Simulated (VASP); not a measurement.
# YSc (F-43m) in VASP: notebook, part 2 of 2

VASP 6.6.1. The steps go on from the part before.

### Step 3. Single point, PBE0

Contents of POSCAR:

```
YSc
1.0
    0.0000000000      2.8337807000      2.8337807000
    2.8337807000      0.0000000000      2.8337807000
    2.8337807000      2.8337807000      0.0000000000
Y Sc
1 1
Direct
    0.2500000000      0.2500000000      0.2500000000
    0.0000000000      0.0000000000      0.0000000000
```

Contents of INCAR.step1:

```
SYSTEM = YSc
PREC = Accurate
ENCUT = 520
EDIFF = 1E-5
ISMEAR = 0
SIGMA = 0.1
LREAL = .FALSE.
LASPH = .TRUE.
NELM = 80
ALGO = Normal
ISIF = 2
LWAVE = .TRUE.
LCHARG = .FALSE.
NBANDS = 18
GGA = PE
```

Contents of INCAR.step2:

```
SYSTEM = YSc
PREC = Accurate
ENCUT = 520
EDIFF = 1E-6
ISMEAR = 0
SIGMA = 0.1
LREAL = .FALSE.
LASPH = .TRUE.
NELM = 80
ALGO = Normal
ISIF = 2
LWAVE = .FALSE.
LCHARG = .FALSE.
GGA = PE
LHFCALC = .TRUE.
AEXX = 0.25
PRECFOCK = Normal
NBANDS = 18
ISTART = 1
```

Contents of KPOINTS:

```
Automatic mesh
0
G
  4 4 4
  0 0 0
```

Potentials or basis: VASP PAW PBE potentials, release 64 (Y_sv, Sc_sv).

Run with:

```
$ cat potpaw_PBE.64/Y_sv/POTCAR potpaw_PBE.64/Sc_sv/POTCAR > POTCAR
$ cp INCAR.step1 INCAR
$ mpirun -np 1 vasp_std > vasp.out
$ cp INCAR.step2 INCAR
$ mpirun -np 1 vasp_std > vasp.out
```

OUTCAR:

```text
SYSTEM = YSc
   PREC = Accurate
   ENCUT = 520
   EDIFF = 1E-6
   ISMEAR = 0
   LREAL = .FALSE.
   LASPH = .TRUE.
   NELM = 80
   ISIF = 2
   GGA = PE
   LHFCALC = .TRUE.
   AEXX = 0.25
   PRECFOCK = Normal
   ISTART = 1

 ion  position               nearest neighbor table
   1  0.250  0.250  0.250-   2 2.45   2 2.45   2 2.45   2 2.45
   2  0.000  0.000  0.000-   1 2.45   1 2.45   1 2.45   1 2.45

  LATTYP: Found a face centered cubic cell.
 ALAT       =     5.6675614000

  Lattice vectors:

 A1 = (   0.0000000000,   2.8337807000,   2.8337807000)
 A2 = (   2.8337807000,   0.0000000000,   2.8337807000)
 A3 = (   2.8337807000,   2.8337807000,   0.0000000000)

Analysis of symmetry for initial positions (statically):
=====================================================================
 Subroutine PRICEL returns:
 Original cell was already a primitive cell.

 Routine SETGRP: Setting up the symmetry group for a
 face centered cubic supercell.

 Subroutine GETGRP returns: Found 24 space group operations
 (whereof 24 operations were pure point group operations)
 out of a pool of 48 trial point group operations.

The static configuration has the point symmetry T_d .

Analysis of symmetry for dynamics (positions and initial velocities):
=====================================================================
 Subroutine PRICEL returns:
 Original cell was already a primitive cell.

 Routine SETGRP: Setting up the symmetry group for a
 face centered cubic supercell.

 Subroutine GETGRP returns: Found 24 space group operations
 (whereof 24 operations were pure point group operations)
 out of a pool of 48 trial point group operations.

The dynamic configuration has the point symmetry T_d .

 Subroutine INISYM returns: Found 24 space group operations
 (whereof 24 operations are pure point group operations),
 and found     1 'primitive' translations

----------------------------------------------------------------------------------------

                                     Primitive cell

  volume of cell :      45.5123

  direct lattice vectors                    reciprocal lattice vectors
     0.000000000  2.833780700  2.833780700    -0.176442729  0.176442729  0.176442729
     2.833780700  0.000000000  2.833780700     0.176442729 -0.176442729  0.176442729
     2.833780700  2.833780700  0.000000000     0.176442729  0.176442729 -0.176442729

  length of vectors
     4.007571099  4.007571099  4.007571099     0.305607771  0.305607771  0.305607771

  position of ions in fractional coordinates (direct lattice)
     0.250000000  0.250000000  0.250000000
     0.000000000  0.000000000  0.000000000

  ion indices of the primitive-cell ions
   primitive index   ion index
                 1           1
                 2           2

----------------------------------------------------------------------------------------

 KPOINTS: Automatic mesh

Automatic generation of k-mesh.
 Grid dimensions read from file:
 generate k-points for:    4    4    4

 Generating k-lattice:

  Cartesian coordinates                     Fractional coordinates (reciprocal lattice)
    -0.044110682  0.044110682  0.044110682     0.250000000  0.000000000  0.000000000
     0.044110682 -0.044110682  0.044110682     0.000000000  0.250000000  0.000000000
     0.044110682  0.044110682 -0.044110682     0.000000000  0.000000000  0.250000000

  Length of vectors
     0.076401943  0.076401943  0.076401943

  Shift w.r.t. Gamma in fractional coordinates (k-lattice)
     0.000000000  0.000000000  0.000000000

 Subroutine IBZKPT returns following result:
 ===========================================

 Found      8 irreducible k-points:

 Following reciprocal coordinates:
            Coordinates               Weight
  0.000000  0.000000  0.000000      1.000000
  0.250000  0.000000  0.000000      8.000000
  0.500000  0.000000  0.000000      4.000000
  0.250000  0.250000  0.000000      6.000000
  0.500000  0.250000  0.000000     24.000000
 -0.250000  0.250000  0.000000     12.000000
  0.500000  0.500000  0.000000      3.000000
 -0.250000  0.500000  0.250000      6.000000
   k-points           NKPTS =      8   k-points in BZ     NKDIM =     64   number of bands    NBANDS=     18
   number of dos      NEDOS =    301   number of ions     NIONS =      2
   total plane-waves  NPLWV =  27000
   dimension x,y,z NGX =    30 NGY =   30 NGZ =   30
   dimension x,y,z NGXF=    60 NGYF=   60 NGZF=   60
   ions per type =               1   1
   NGX,Y,Z   is equivalent  to a cutoff of  12.44, 12.44, 12.44 a.u.
   NGXF,Y,Z  is equivalent  to a cutoff of  24.89, 24.89, 24.89 a.u.
 SYSTEM =  YSc
   PREC   = accura    normal or accurate (medium, high low for compatibility)
   ISTART =      1    job   : 0-new  1-cont  2-samecut
   ICHARG =      0    charge: 1-file 2-atom 10-const
   ISPIN  =      1    spin polarized calculation?
   LNONCOLLINEAR =      F non collinear calculations
   LSORBIT =      F    spin-orbit coupling
   LASPH  =      T    aspherical Exc in radial PAW
   ENCUT  =  520.0 eV  38.22 Ry    6.18 a.u.   7.45  7.45  7.45*2*pi/ulx,y,z
   NELM   =     80;   NELMIN=  2; NELMDL=  0     # of ELM steps
   EDIFF  = 0.1E-05   stopping-criterion for ELM
   LREAL  =      F    real-space projection
   EDIFFG = 0.1E-04   stopping-criterion for IOM
   NSW    =      0    number of steps for IOM
   IBRION =     -1    ionic relax: 0-MD 1-quasi-New 2-CG
   NFREE  =      0    steps in history (QN), initial steepest desc. (CG)
   ISIF   =      2    stress and relaxation
   ISYM   =      3    0-nonsym 1-usesym 2-fastsym
   POTIM  = 0.5000    time-step for ionic-motion
   TEBEG  =    0.0;   TEEND  =   0.0 temperature during run
   PSTRESS=    0.0 pullay stress
   NELECT =      22.0000    total number of electrons
   NUPDOWN=      -1.0000    fix difference up-down
   EMIN   =  10.00;   EMAX   =-10.00  energy-range for DOS
   EFERMI =   0.00;   METHOD = LEGACY
   ISMEAR =     0;   SIGMA  =   0.10  broadening in eV -4-tet -1-fermi 0-gaus
   EFERMI_NEDOS =   21; number of points for ismear=-14 and -15
   IALGO  =     38    algorithm
   IMIX   =      1    mixing-type and parameters
     AMIX     =   0.40;   BMIX     =  1.00
     AMIX_MAG =   1.60;   BMIX_MAG =  1.00
  volume/ion in A,a.u.               =      22.76       153.57
  Fermi-wavevector in a.u.,A,eV,Ry     =   1.284812  2.427942 22.459697  1.650741
  Thomas-Fermi vector in A             =   2.416983
   LORBIT       =      0    0 simple, 1 ext, 2 COOP (PROOUT), +10 PAW based schemes
   GGA     = PE    functional components
   LHFCALC =     T    Hartree Fock is set to
   PRECFOCK=normal    Normal, Fast or Accurate (Low or Medium for compatibility)
   ENCUT4O =  -1.0   cutoff for four orbital integrals eV
   NKREDX  =     1    reduce k-point grid by
   NKREDY  =     1    reduce k-point grid by
   NKREDZ  =     1    reduce k-point grid by
   AEXX    =    0.2500 exact exchange contribution
   HFSCREEN=    0.0000 screening length (either q_TF or 0.3 A-1)
   HFSCREENC=   0.0000 screening length for correlation (either q_TF or 0.3 A-1)
   ENCUTFOCK=  -1.0 apply spherical cutoff to Coloumb kernel
   IVDW    =     0    specifies the selected vdW correction
   LEPSILON=     F    determine dielectric tensor
   LRPA    =     F    only Hartree local field effects (RPA)
 non-spin polarized calculation
 Gauss-broadening in eV      SIGMA  =   0.10
  energy-cutoff  :      520.00
  volume of cell :       45.51
 maximum number of plane-waves:      1243
 NGX is ok and might be reduce to    30
  NGX = 24; NGY = 24; NGZ = 24

 number of electron      21.9999999 magnetization

 Free energy of the ion-electron system (eV)
  ---------------------------------------------------
  ext. energy  EPLUGINS =         0.00000000
  ---------------------------------------------------
  free energy    TOTEN  =       -11.14793746 eV

  energy without entropy =      -11.13759055  energy(sigma->0) =      -11.14276400

 E-fermi :   4.9312     XC(G=0):  -8.1929

 val. band max:        4.0550644260   @ k =   0.2500   0.2500   0.0000
 cond. band min:       4.9460918773   @ k =  -0.2500   0.2500   0.0000
 fundamental gap:      0.8910274513
 Fermi energy:         4.9312123428

 k-point     1 :       0.0000    0.0000    0.0000
  band No.  band energies     occupation
      1     -49.3497      2.00000
      2     -41.8489      2.00000
      3     -26.7300      2.00000
      4     -26.7300      2.00000
      5     -26.7300      2.00000
      6     -20.6415      2.00000
[... 145 lines left out ...]
      5     -26.5404      2.00000
      6     -20.8119      2.00000
[... 10 lines left out ...]
     17      10.3748      0.00000
     18      11.6868      0.00000

------------------------ aborting loop because EDIFF is reached ----------------------------------------

  FORCE on cell =-STRESS in cart. coord.  units (eV):
  Direction    XX          YY          ZZ          XY          YZ          ZX
  --------------------------------------------------------------------------------------
  -------------------------------------------------------------------------------------
  Total        2.1777859      2.1777859      2.1777859      0.0000000      0.0000000     -0.0000000
  in kB       76.6649834     76.6649834     76.6649834      0.0000000      0.0000000     -0.0000000
  external PRESSURE =      76.6649834 kB  Pullay stress =       0.0000000 kB

 VOLUME and BASIS-vectors are now :
 -----------------------------------------------------------------------------
  energy-cutoff  :      520.00
  volume of cell :       45.51
      direct lattice vectors                 reciprocal lattice vectors
     0.000000000  2.833780700  2.833780700    -0.176442729  0.176442729  0.176442729
     2.833780700  0.000000000  2.833780700     0.176442729 -0.176442729  0.176442729
     2.833780700  2.833780700  0.000000000     0.176442729  0.176442729 -0.176442729

 POSITION                                       TOTAL-FORCE (eV/Angst)
 -----------------------------------------------------------------------------------
      1.41689      1.41689      1.41689        -0.000000      0.000000      0.000000
      0.00000      0.00000      0.00000         0.000000     -0.000000      0.000000
 -----------------------------------------------------------------------------------
    total drift:                               -0.000036      0.000063      0.000015

  FREE ENERGIE OF THE ION-ELECTRON SYSTEM (eV)
  ---------------------------------------------------
  free  energy   TOTEN  =       -11.1479374639 eV

  energy  without entropy=      -11.1375905453  energy(sigma->0) =      -11.14276400
```

Wall time 15 min (1 thread of Intel Xeon Platinum 8375C at 2.90GHz (Ice Lake), shared host); peak memory 0.18 GiB.

What came out:

| Quantity | Value |
| --- | --- |
| Free energy | -11.1479 eV |
| Pressure | 7.7 GPa |
| Band gap on the k mesh | zero (bands 11 and 12 overlap by 2.76 eV) |

Levels at points of the mesh, in eV from the Fermi level:
```
           k point  band 8  band 9  band 10  band 11  band 12  band 13  band 14  band 15
(0.00, 0.00, 0.00)  -25.57   -6.04    -1.90    -1.90     1.17     1.17     1.17     3.60
(0.50, 0.00, 0.00)  -25.48   -2.80    -1.82    -1.82    -1.74     0.91     0.91     2.61
(0.50, 0.50, 0.00)  -25.35   -3.85    -3.44     1.02     1.02     1.95     2.36     2.55
```

Caveat: the k points lie up to 0.48 Å⁻¹ apart, too coarse for converged energies and pressures of a metal; the PAW data sets were made with another functional, which shifts forces and pressure a little.
